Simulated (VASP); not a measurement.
Write the native input for VASP 6.6.1 that does the following.

```
Task                   : single point
Functional             : PBE
Dispersion             : D3(BJ)
Potentials or basis    : VASP PAW PBE potentials, release 64 (Mg, Si, O)
Cutoff                 : 520 eV
k mesh                 : 4 × 3 × 1
Occupations            : gaussian, width 0.02 eV
Spin                   : no spin polarisation
Dipole correction      : yes
Further INCAR settings : LREAL = Auto; ALGO = Fast; EDIFF = 1e-06; NBANDS = 84
```

The structure of Mg2SiO4 lies in POSCAR:

```
Mg2SiO4
1.0
    4.7560000000      0.0000000000      0.0000000000
    0.0000000000      5.9800000000      0.0000000000
    0.0000000000      0.0000000000     26.6476564000
Mg Si O
8 4 16
Direct
    0.0000000000      0.0000000000      0.4042411099
    0.5092164447      0.0086190130      0.5960255180
    0.0000000000      0.5000000000      0.4042411099
    0.5092164447      0.4913809870      0.5960255180
    0.9971337144      0.2500000000      0.5112925819
    0.4898508953      0.7500000000      0.4886220587
    0.0463342998      0.7500000000      0.6653676102
    0.5085000000      0.2500000000      0.3189773942
    0.4265000000      0.2500000000      0.4402464526
    0.9248422428      0.7500000000      0.5572509950
    0.5735000000      0.7500000000      0.3682357673
    0.0852838739      0.2500000000      0.6341141982
    0.7659000000      0.2500000000      0.4393271672
    0.2651809299      0.7500000000      0.5614694501
    0.2341000000      0.7500000000      0.3691550526
    0.7487973144      0.2500000000      0.6280802217
    0.2338969231      0.2500000000      0.5764476319
    0.7216000000      0.7500000000      0.4245036911
    0.7673482568      0.7500000000      0.6143001813
    0.2784000000      0.2500000000      0.3839785288
    0.2775000000      0.0331000000      0.4667142098
    0.7761689577      0.9686656647      0.5314332535
    0.7225000000      0.5331000000      0.3417680100
    0.2247759054      0.4737137110      0.6598341661
    0.7225000000      0.9669000000      0.3417680100
    0.2247759054      0.0262862890      0.6598341661
    0.2775000000      0.4669000000      0.4667142098
    0.7761689577      0.5313343353      0.5314332535
```

The cell was built by a generator and needn't be a form met in nature.

These files were run (other wordings do the same):

INCAR

```
PREC = Accurate ; ENCUT = 520
EDIFF = 1E-6 ; ISMEAR = 0
SIGMA = 0.02 ; LREAL = Auto
LASPH = True ; NELM = 60
ALGO = Fast ; ISIF = 2
LWAVE = False ; LCHARG = True
LDIPOL = True ; IDIPOL = 3
DIPOL = 0.5 0.5 0.499 ; GGA = PE
IVDW = 12 ; LELF = True
LVHAR = True ; LVACPOTAV = True
NBANDS = 84
```

KPOINTS

```
regular mesh
0
Gamma
  4 3 1
```

Potentials or basis: VASP PAW PBE potentials, release 64 (Mg, Si, O).

Run with:

```bash
$ cat potpaw_PBE.64/Mg/POTCAR potpaw_PBE.64/Si/POTCAR potpaw_PBE.64/O/POTCAR > POTCAR
$ mpirun -np 1 vasp_std > vasp.out
```

It gave:

```
Largest force                          : 3.514 eV/Å
Band gap on the k mesh                 : 1.84 eV, indirect (least direct gap 1.94 eV)
Dispersion energy per atom             : -0.179 eV
Ionisation potential of the upper face : 5.43 eV
```

Wall time 7.6 min on 1 thread of AMD EPYC 9R45 96-Core Processor (Zen 5) (shared host), peak memory 0.81 GiB.
